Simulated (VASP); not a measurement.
Consider the following.

```xyz
2
Lattice="0.0000 3.2445 3.2445 3.2445 0.0000 3.2445 3.2445 3.2445 0.0000" Properties=species:S:1:pos:R:3 pbc="T T T"
Sn     0.0000     0.0000     0.0000
Sn     1.6222     1.6222     1.6222
```

Method: AM05 GGA, VASP's PBE PAW potentials (set 64) (plane waves; VASP). Numerical set-up: 400 eV cut-off, 6×6×6 Γ-centred mesh, Gaussian smearing of 0.050 eV, potentials Sn_d.

Question: Give the stress tensor in GPa (positive for a compressed cell).

Answer: 
```
1.39  0.00  0.00
0.00  1.39  0.00
0.00  0.00  1.39
```
The pressure is its mean diagonal, 1.39 GPa.

The compound is Sn in the diamond structure, grey tin, stable below 13 °C. The cell was not relaxed at this level. The run is one of a series of settings (GGA = AM against the base run), some of them coarse on purpose.
